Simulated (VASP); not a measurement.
# TiTeAs (P4/mmm) in VASP: further runs, part 2 of 2

VASP 6.6.1. The steps go on from the part before.

### Step 4. Relaxation of cell and atoms, PBE

This run uses another cell than the first one, of 29.58 Å³/atom.

INCAR reads:

```
PREC = Accurate ; ENCUT = 500
EDIFF = 1E-7 ; ISMEAR = 0
SIGMA = 0.1 ; LREAL = False
LASPH = True ; NELM = 120
ALGO = Normal ; ISIF = 3
LWAVE = False ; LCHARG = False
GGA = PE ; IBRION = 2
NSW = 90 ; EDIFFG = -0.04
GGA_COMPAT = False ; NELMIN = 4
```

KPOINTS reads:

```
regular mesh
0
Gamma
  4 4 4
```

POSCAR reads:

```
TiTeAs
1.0
    3.9559443700      0.0000000000      0.0000000000
    0.0000000000      3.9559443700      0.0000000000
    0.0000000000      0.0000000000      5.6710310800
Ti Te As
1 1 1
Direct
    0.5000000000      0.5000000000      0.0000000000
    0.0000000000      0.0000000000      0.5000000000
    0.5000000000      0.5000000000      0.5000000000
```

Potentials or basis: VASP PAW PBE potentials, release 64 (Ti_sv, Te, As).

The run is started by

```console
$ cat potpaw_PBE.64/Ti_sv/POTCAR potpaw_PBE.64/Te/POTCAR potpaw_PBE.64/As/POTCAR > POTCAR
$ mpirun -np 1 vasp_std > vasp.out
```

OUTCAR:

```text
PREC = Accurate
   ENCUT = 500
   EDIFF = 1E-7
   ISMEAR = 0
   LREAL = False
   LASPH = True
   NELM = 120
   ISIF = 3
   GGA = PE
   IBRION = 2
   NSW = 90
   EDIFFG = -0.04
   NELMIN = 4

 ion  position               nearest neighbor table
   1  0.500  0.500  0.000-   3 2.84   3 2.84
   2  0.000  0.000  0.500-   3 2.80   3 2.80   3 2.80   3 2.80
   3  0.500  0.500  0.500-   2 2.80   2 2.80   2 2.80   2 2.80   1 2.84   1 2.84

  LATTYP: Found a simple tetragonal cell.
 ALAT       =     3.9559443700
 C/A-ratio  =     1.4335467210

  Lattice vectors:

 A1 = (   3.9559443700,   0.0000000000,   0.0000000000)
 A2 = (   0.0000000000,   3.9559443700,   0.0000000000)
 A3 = (   0.0000000000,   0.0000000000,   5.6710310800)

Analysis of symmetry for initial positions (statically):
[... 187 lines left out ...]
      7       0.3785      2.00000
      8       0.9922      2.00000
      9       0.9922      2.00000
     10       3.1740      2.00000
     11       4.6550      2.00000
     12       5.3901      0.00000
     13       5.3901      0.00000
     14       5.6756      0.00000
[... 563 lines left out ...]
--------------------------------------- Ionic step        8  -------------------------------------------

 number of electron      23.0000007 magnetization

 Free energy of the ion-electron system (eV)
  ---------------------------------------------------
  ext. energy  EPLUGINS =         0.00000000
  ---------------------------------------------------
  free energy    TOTEN  =       -14.04681329 eV

  energy without entropy =      -14.01110016  energy(sigma->0) =      -14.02895672

 E-fermi :   5.6087     XC(G=0):  -9.3715

 val. band max:        5.6082789385   @ k =   0.5000   0.5000   0.0000
 cond. band min:       5.6196231965   @ k =   0.2500   0.2500   0.0000
 fundamental gap:      0.0113442580
 Fermi energy:         5.6086616309

 k-point     1 :       0.0000    0.0000    0.0000
  band No.  band energies     occupation
      1     -52.0384      2.00000
      2     -28.3845      2.00000
      3     -28.3845      2.00000
      4     -28.1844      2.00000
      5      -8.1102      2.00000
      6      -2.8528      2.00000
      7       1.5983      2.00000
      8       1.6534      2.00000
      9       1.6534      2.00000
     10       4.4210      2.00000
     11       5.1333      2.00000
     12       5.8260      0.00211
     13       5.8260      0.00211
     14       6.2256      0.00000
[... 335 lines left out ...]
  FREE ENERGIE OF THE ION-ELECTRON SYSTEM (eV)
  ---------------------------------------------------
  free  energy   TOTEN  =       -14.0468132922 eV

  energy  without entropy=      -14.0111001577  energy(sigma->0) =      -14.02895672

 reached required accuracy - stopping structural energy minimisation
```

OSZICAR:

```text
N       E                     dE             d eps       ncg     rms          rms(c)
DAV:   1     0.173392898853E+03    0.17339E+03   -0.10703E+04   540   0.135E+03
DAV:   2     0.591674761744E+01   -0.16748E+03   -0.16623E+03   603   0.350E+02
DAV:   3    -0.146865050725E+02   -0.20603E+02   -0.20344E+02  1038   0.985E+01
DAV:   4    -0.159751841194E+02   -0.12887E+01   -0.12730E+01   659   0.220E+01
[... 105 lines left out ...]
DAV:   8    -0.140468116131E+02   -0.43354E-05   -0.51759E-06   775   0.161E-02    0.782E-03
DAV:   9    -0.140468133532E+02   -0.17402E-05   -0.55711E-06   750   0.131E-02    0.410E-03
DAV:  10    -0.140468131604E+02    0.19289E-06   -0.43723E-07   596   0.462E-03    0.158E-03
DAV:  11    -0.140468133163E+02   -0.15593E-06   -0.62159E-08   333   0.221E-03    0.445E-04
DAV:  12    -0.140468132922E+02    0.24087E-07   -0.79393E-09   270   0.778E-04
   8 F= -.14046813E+02 E0= -.14028957E+02  d E =-.252041E-02
```

CONTCAR:

```text
TiTeAs
   1.00000000000000
     4.1083626934862503    0.0000000000000000    0.0000000000000000
     0.0000000000000000    4.1083626934862503   -0.0000000000000000
    -0.0000000000000000   -0.0000000000000000    4.8997391840767763
  Ti              Te              As
     1     1     1
Direct
     0.5000000000000000    0.5000000000000000    0.0000000000000000
     0.0000000000000000    0.0000000000000000    0.5000000000000000
     0.5000000000000000    0.5000000000000000    0.5000000000000000

  0.00000000E+00  0.00000000E+00  0.00000000E+00
  0.00000000E+00  0.00000000E+00  0.00000000E+00
  0.00000000E+00  0.00000000E+00  0.00000000E+00
```

Run time: 2.4 min. Hardware: 1 thread of AMD EPYC 7R13 (Zen 3), shared host; peak memory 0.18 GiB.

What came out:

- Free energy: -14.0468 eV
- Relaxed volume: 27.57 Å³/atom
- Relaxed cell: a = 4.108 Å, b = 4.108 Å, c = 4.900 Å, α = 90.00°, β = 90.00°, γ = 90.00°
- Space group after relaxing (to 0.1 Å): P4/mmm (No. 123)
- Energy gained by relaxing: 257.9 meV/atom
- Ionic steps: 8
- Pressure after relaxing: 0.0 GPa
- Band gap on the k mesh: zero (an odd number of electrons rules out a gap without spin polarisation)

The path:
```tsv
step	energy change (eV)	largest force (eV/Å)	pressure (GPa)	volume (Å³)
1	0.0000	0.0000	-3.40	88.75
2	-0.7092	0.0000	0.67	80.46
3	-0.7390	0.0000	2.16	78.96
4	-0.7388	0.0000	2.39	78.76
5	-0.7705	0.0000	0.35	82.56
6	-0.7712	0.0000	0.59	82.04
7	-0.7723	0.0000	-0.42	83.20
8	-0.7737	0.0000	0.00	82.70
```

Final structure:
```xyz
3
Lattice="4.1084 0.0000 0.0000 0.0000 4.1084 0.0000 0.0000 0.0000 4.8997" Properties=species:S:1:pos:R:3 pbc="T T T"
Ti    2.0542    2.0542    0.0000
Te    0.0000    0.0000    2.4499
As    2.0542    2.0542    2.4499
```

Levels at points of the mesh, in eV from the Fermi level:
```
           k point  band 9  band 10  band 11  band 12  band 13  band 14
(0.00, 0.00, 0.00)   -3.96    -1.19    -0.48     0.22     0.22     0.62
(0.50, 0.00, 0.00)   -2.13    -1.95    -1.46    -0.86     0.30     0.31
(0.50, 0.50, 0.00)   -1.61    -1.58    -0.35    -0.35     0.00     0.85
(0.00, 0.00, 0.50)   -4.13    -2.21    -0.26     0.72     0.84     0.84
(0.50, 0.00, 0.50)   -2.16    -1.70    -1.53    -1.24    -0.60     0.37
(0.50, 0.50, 0.50)   -3.89    -2.92     0.81     0.81     0.86     0.87
```

Caveat: the k points lie up to 0.38 Å⁻¹ apart in the final cell, too coarse for converged energies and pressures of a metal; spin-orbit coupling is left out, which moves the levels of the heavy elements.

### Step 5. Single point, PBE, collinear spin

INCAR reads:

```
SYSTEM = TiTeAs
  PREC = Accurate
  ENCUT = 500
  EDIFF = 1E-6
  ISMEAR = 0
  SIGMA = 0.1
  LREAL = .FALSE.
  LASPH = .TRUE.
  NELM = 200
  ALGO = Normal
  ISIF = 2
  LWAVE = .FALSE.
  LCHARG = .FALSE.
  ISPIN = 2
  MAGMOM = 1 0 0
  LORBIT = 11
  LMAXMIX = 4
  GGA = PE
  NBANDS = 22
  GGA_COMPAT = .FALSE.
```

KPOINTS reads:

```
Automatic mesh
0
G
  4 4 4
  0 0 0
```

POSCAR reads:

```
TiTeAs
1.0
    4.1010292404      0.0000000000      0.0000000000
    0.0000000000      4.1010292404      0.0000000000
    0.0000000000      0.0000000000      4.8957359334
Ti Te As
1 1 1
Direct
    0.5000000000      0.5000000000      0.0000000000
    0.0000000000      0.0000000000      0.5000000000
    0.5000000000      0.5000000000      0.5000000000
```

The run is started by

```console
$ cat potpaw_PBE.64/Ti_sv/POTCAR potpaw_PBE.64/Te/POTCAR potpaw_PBE.64/As/POTCAR > POTCAR
$ mpirun -np 1 vasp_std > vasp.out
```

Wall time 65 s (1 thread of AMD EPYC 7R13 (Zen 3), shared host); peak memory 0.2 GiB.

It converged, with:

```yaml
Free_energy: -14.2630 eV
Pressure: 2.4 GPa
Net_moment: 1.89 μB per cell
Site_moments: Ti +1.41; Te -0.04; As -0.05 μB
Valence_electrons_inside_the_program's_atomic_spheres: Ti 10.16; Te 3.28; As 2.84
```

Stress tensor (GPa, compression positive):
```
1.90 0.00 0.00
0.00 1.90 0.00
0.00 0.00 3.37
```

Levels at points of the mesh, in eV from the Fermi level:
Spin up:
| k point | band 10 | band 11 | band 12 | band 13 | band 14 | band 15 | band 16 | band 17 |
| --- | --- | --- | --- | --- | --- | --- | --- | --- |
| (0.00, 0.00, 0.00) | -1.62 | -0.99 | -0.17 | -0.17 | 0.45 | 0.71 | 1.66 | 3.35 |
| (0.50, 0.00, 0.00) | -1.92 | -1.40 | -0.82 | -0.11 | -0.09 | 0.59 | 0.66 | 1.15 |
| (0.50, 0.50, 0.00) | -1.48 | -0.71 | -0.71 | -0.26 | 0.32 | 0.84 | 3.18 | 3.18 |
| (0.00, 0.00, 0.50) | -2.35 | -0.81 | 0.48 | 0.54 | 0.54 | 1.66 | 2.93 | 3.98 |
| (0.50, 0.00, 0.50) | -1.63 | -1.61 | -1.16 | -1.06 | 0.13 | 0.62 | 1.57 | 1.67 |
| (0.50, 0.50, 0.50) | -2.95 | 0.33 | 0.45 | 0.45 | 0.54 | 0.54 | 0.94 | 1.40 |
Spin down:
| k point | band 8 | band 9 | band 10 | band 11 | band 12 | band 13 |
| --- | --- | --- | --- | --- | --- | --- |
| (0.00, 0.00, 0.00) | -3.90 | -3.90 | -0.51 | 0.61 | 0.67 | 1.08 |
| (0.50, 0.00, 0.00) | -2.00 | -1.90 | -1.83 | -1.41 | -0.74 | 1.18 |
| (0.50, 0.50, 0.00) | -6.10 | -1.60 | -1.48 | 0.39 | 0.39 | 0.74 |
| (0.00, 0.00, 0.50) | -4.03 | -4.03 | -1.87 | 1.00 | 1.61 | 1.61 |
| (0.50, 0.00, 0.50) | -3.41 | -1.94 | -1.62 | -1.25 | -1.16 | 0.30 |
| (0.50, 0.50, 0.50) | -6.12 | -3.63 | -2.85 | 1.37 | 1.37 | 1.69 |

Caveat: the k points lie up to 0.38 Å⁻¹ apart; spin-orbit coupling is left out, which moves the levels of the heavy elements.

### Step 6. Overview

```tsv
task	spin	cell	gap on the mesh (eV)	pressure (GPa)
single point	off	a = 4.101, b = 4.101, c = 4.896 Å, 3 atoms	none	0.2
single point	off	a = 3.956, b = 3.956, c = 5.671 Å, 3 atoms	none	-3.4
relaxation of cell and atoms	off	relaxed from a = 3.956, b = 3.956, c = 5.671 Å, 3 atoms	none	0.0
single point	collinear	a = 4.101, b = 4.101, c = 4.896 Å, 3 atoms	none	2.4
```

Alike in all rows: level PBE; potentials or basis VASP PAW PBE potentials, release 64 (Ti_sv, Te, As); k mesh 4 × 4 × 4; cutoff (eV) 500; smearing gaussian 0.1 eV.

Caveats: all runs use coarse meshes; spin-orbit coupling is left out, which moves the levels of the heavy elements.

Absolute energies hang on the potentials; compare differences alone.

The gap in the log of VASP goes by the Fermi energy; the results here count the filled bands.